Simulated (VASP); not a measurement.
These are PBE GGA, VASP's PBE PAW potentials (set 64) (plane waves; VASP) values and carry that method's errors.

The input files of a VASP run:

**POSCAR**
```
HfS2
11.70
  0.1551282051  -0.2686899145   0.0000000000
  0.1551282051   0.2686899145   0.0000000000
  0.0000000000   0.0000000000   0.5000000000
Hf S
1 2
direct
  0.0000000000   0.0000000000   0.0000000000
  0.3333330000   0.6666670000   0.2500000000
  0.6666670000   0.3333330000   0.7500000000
```

KPOINTS:
```
Automatic mesh
0
Gamma
8 8 4
0 0 0
```

### INCAR
```
ISMEAR  =  0
ISIF  =  2   # forces and stress, cell fixed
LASPH  =  T   # aspherical one-centre terms
LREAL  =  F   # projection in real space or not
GGA  =  PE   # PBE
ENCUT  =  400
PREC  =  Accurate
NELM  =  100   # most electronic steps
ALGO  =  Normal   # blocked Davidson
LCHARG  =  F
SIGMA  =  0.05   # width (eV)
LMAXMIX  =  6
SYSTEM  =  HfS2
LWAVE  =  F
EDIFF  =  1E-6   # SCF stop (eV)
```

POTCAR, in this order: Hf_pv S (PBE.64 set). Program: vasp_std.

Task: Predict the energy per atom (σ→0).

Result: 
```json
{
 "energy per atom (σ→0)": "-7.627 eV/atom"
}
```

OSZICAR:
```
...
DAV:   8    -0.228843876423E+02    0.42811E-01   -0.21155E-01  1274   0.299E+00    0.172E+00
DAV:   9    -0.228806710431E+02    0.37166E-02   -0.30278E-02  1456   0.110E+00    0.739E-01
DAV:  10    -0.228807602371E+02   -0.89194E-04   -0.28422E-03  1400   0.322E-01    0.295E-01
DAV:  11    -0.228808579270E+02   -0.97690E-04   -0.48048E-04  1499   0.139E-01    0.395E-01
DAV:  12    -0.228808151021E+02    0.42825E-04   -0.17502E-04  1379   0.724E-02    0.494E-02
DAV:  13    -0.228808171413E+02   -0.20392E-05   -0.79237E-06  1414   0.212E-02    0.860E-03
DAV:  14    -0.228808172910E+02   -0.14966E-06   -0.86798E-07  1064   0.646E-03
   1 F= -.22880817E+02 E0= -.22880817E+02  d E =-.991280E-14
```

The compound is HfS2 in the 1T layered structure. The cell was not relaxed at this level.
